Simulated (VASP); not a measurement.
These are PBEsol GGA, VASP's PBE PAW potentials (set 64) (plane waves; VASP 6.6.1) values and carry that method's errors.

VASP ran on this input.

### POSCAR
```
Cs
1
   -1.9047985845     1.9047985845     1.9047985845
    1.9047985845    -1.9047985845     1.9047985845
    1.9047985845     1.9047985845    -1.9047985845
Cs
1
Direct
  0.0000000000   0.0000000000   0.0000000000
```

**KPOINTS**
```
Automatic mesh
0
Gamma
13 13 13
0 0 0
```

INCAR:
```
ALGO = Normal
EDIFF = 1E-6
EDIFFG = -0.02
ENCUT = 500
GGA = PS
IBRION = 2
ISIF = 3
ISMEAR = 1
LASPH = .True.
LCHARG = .False.
LMAXMIX = 4
LREAL = .False.
LWAVE = .False.
NELM = 100
NSW = 40
PREC = Accurate
PSTRESS = 200
SIGMA = 0.1
SYSTEM = Cs
```

POTCAR, in this order: Cs_sv (PBE.64 set). Program: vasp_std.

Output of the run:

File OUTCAR:
```
 ion  position               nearest neighbor table
   1  0.000  0.000  0.000-
  LATTYP: Found a body centered cubic cell.
 ALAT       =     3.8095971690
 Subroutine PRICEL returns:
 Original cell was already a primitive cell.
 Subroutine GETGRP returns: Found 48 space group operations
The static configuration has the point symmetry O_h .
The dynamic configuration has the point symmetry O_h .
 Subroutine INISYM returns: Found 48 space group operations
 Subroutine IBZKPT returns following result:
 Found     84 irreducible k-points:

 Following reciprocal coordinates:
            Coordinates               Weight
  0.000000  0.000000  0.000000      1.000000
  0.076923  0.000000  0.000000     12.000000
  0.153846  0.000000  0.000000     12.000000
  0.230769  0.000000  0.000000     12.000000
  0.307692  0.000000  0.000000     12.000000
  0.384615  0.000000  0.000000     12.000000
  0.461538  0.000000  0.000000     12.000000
  0.076923  0.076923  0.000000     24.000000
  0.153846  0.076923  0.000000     48.000000
  0.230769  0.076923 -0.000000     48.000000
  0.307692  0.076923  0.000000     48.000000
  0.384615  0.076923 -0.000000     48.000000
  0.461538  0.076923 -0.000000     24.000000
  0.153846  0.153846  0.000000     24.000000
  0.230769  0.153846  0.000000     48.000000
  0.307692  0.153846  0.000000     48.000000
  0.384615  0.153846 -0.000000     48.000000
  0.230769  0.230769  0.000000     24.000000
  0.307692  0.230769  0.000000     48.000000
  0.384615  0.230769 -0.000000     24.000000
  0.307692  0.307692  0.000000     24.000000
  0.076923  0.076923  0.076923      8.000000
  0.153846  0.076923  0.076923     24.000000
  0.230769  0.076923  0.076923     24.000000
  0.307692  0.076923  0.076923     24.000000
  0.384615  0.076923  0.076923     24.000000
 -0.076923  0.076923  0.076923      6.000000
  0.153846  0.153846  0.076923     24.000000
  0.230769  0.153846  0.076923     48.000000
  0.307692  0.153846  0.076923     48.000000
  0.384615  0.153846  0.076923     24.000000
 -0.153846  0.153846  0.076923     24.000000
  0.230769  0.230769  0.076923     24.000000
  0.307692  0.230769  0.076923     48.000000
 -0.230769  0.230769  0.076923     24.000000
 -0.153846  0.230769  0.076923     24.000000
  0.307692  0.307692  0.076923      8.000000
 -0.307692  0.307692  0.076923     24.000000
 -0.230769  0.307692  0.076923     48.000000
 -0.384615  0.384615  0.076923     24.000000
   k-points           NKPTS =     84   k-points in BZ     NKDIM =     84   number of bands    NBANDS=      8
   number of dos      NEDOS =    301   number of ions     NIONS =      1
   total plane-waves  NPLWV =  13824
   dimension x,y,z NGX =    24 NGY =   24 NGZ =   24
   dimension x,y,z NGXF=    48 NGYF=   48 NGZF=   48
   ions per type =               1
   PREC   = accura    normal or accurate (medium, high low for compatibility)
   ISTART =      0    job   : 0-new  1-cont  2-samecut
   ICHARG =      2    charge: 1-file 2-atom 10-const
   ISPIN  =      1    spin polarized calculation?
   LNONCOLLINEAR =      F non collinear calculations
   LSORBIT =      F    spin-orbit coupling
   INIWAV =      1    electr: 0-lowe 1-rand  2-diag
   ENCUT  =  500.0 eV  36.75 Ry    6.06 a.u.   6.02  6.02  6.02*2*pi/ulx,y,z
   NELM   =    100;   NELMIN=  2; NELMDL= -5     # of ELM steps
   EDIFF  = 0.1E-05   stopping-criterion for ELM
   LREAL  =      F    real-space projection
   NLSPLINE    = F    spline interpolate recip. space projectors
   LMAXMIX     =    4 max onsite mixed and CHGCAR
   VOSKOWN=      0    Vosko Wilk Nusair interpolation
...
```

OSZICAR:
```
       N       E                     dE             d eps       ncg     rms          rms(c)
DAV:   1     0.420658234473E+02    0.42066E+02   -0.44436E+03  1344   0.937E+02
DAV:   2     0.152751621087E+01   -0.40538E+02   -0.40139E+02  1872   0.138E+02
DAV:   3     0.556642989501E+00   -0.97087E+00   -0.97057E+00  1544   0.264E+01
DAV:   4     0.554409549214E+00   -0.22334E-02   -0.22332E-02  2128   0.133E+00
DAV:   5     0.554407624540E+00   -0.19247E-05   -0.19249E-05  1592   0.234E-02    0.138E+00
DAV:   6     0.644280801734E+00    0.89873E-01   -0.10232E-01  1448   0.198E+00    0.662E-01
DAV:   7     0.674713231532E+00    0.30432E-01   -0.88830E-02  1560   0.187E+00    0.154E-01
DAV:   8     0.675278206676E+00    0.56498E-03   -0.50888E-04  1832   0.221E-01    0.247E-02
DAV:   9     0.675275592227E+00   -0.26144E-05   -0.53285E-06  1824   0.216E-02    0.981E-03
DAV:  10     0.675279964100E+00    0.43719E-05   -0.57145E-07  1368   0.984E-03    0.509E-04
DAV:  11     0.675280009941E+00    0.45841E-07   -0.27409E-08   896   0.149E-03
   1 F= 0.41261340E+01 E0= 0.41266027E+01  d E =0.412613E+01
```

### OUTCAR
```
------------------------ aborting loop because EDIFF is reached ----------------------------------------
  FORCE on cell =-STRESS in cart. coord.  units (eV):
  Direction    XX          YY          ZZ          XY          YZ          ZX
  --------------------------------------------------------------------------------------
  Total        3.4432152      3.4432152      3.4432152     -0.0000000      0.0000000      0.0000000
  in kB      199.5572808    199.5572808    199.5572808     -0.0000000      0.0000000      0.0000000
  external PRESSURE =      -0.4427192 kB  Pullay stress =     200.0000000 kB
  volume of cell :       27.64
      direct lattice vectors                 reciprocal lattice vectors
    -1.904798584  1.904798584  1.904798584     0.000000000  0.262494945  0.262494945
     1.904798584 -1.904798584  1.904798584     0.262494945  0.000000000  0.262494945
     1.904798584  1.904798584 -1.904798584     0.262494945  0.262494945  0.000000000
 POSITION                                       TOTAL-FORCE (eV/Angst)
 -----------------------------------------------------------------------------------
      0.00000      0.00000      0.00000         0.000000     -0.000000      0.000000
 -----------------------------------------------------------------------------------
    total drift:                                0.000000      0.000000      0.000000
  FREE ENERGIE OF THE ION-ELECTRON SYSTEM (eV)
  ---------------------------------------------------
  free  energy   TOTEN  =         0.6752800099 eV

  energy  without entropy=        0.6766862660  energy(sigma->0) =        0.67574876
  enthalpy is  TOTEN    =         4.1261339956 eV   P V=        3.4508539856

 reached required accuracy - stopping structural energy minimisation
```
(Selected blocks of OUTCAR.)

The crystal is Cs held in the bcc structure by symmetry, relaxed under an external pressure of 20 GPa. At this pressure the cell is hypothetical: real caesium leaves bcc for other phases at much lower pressure.
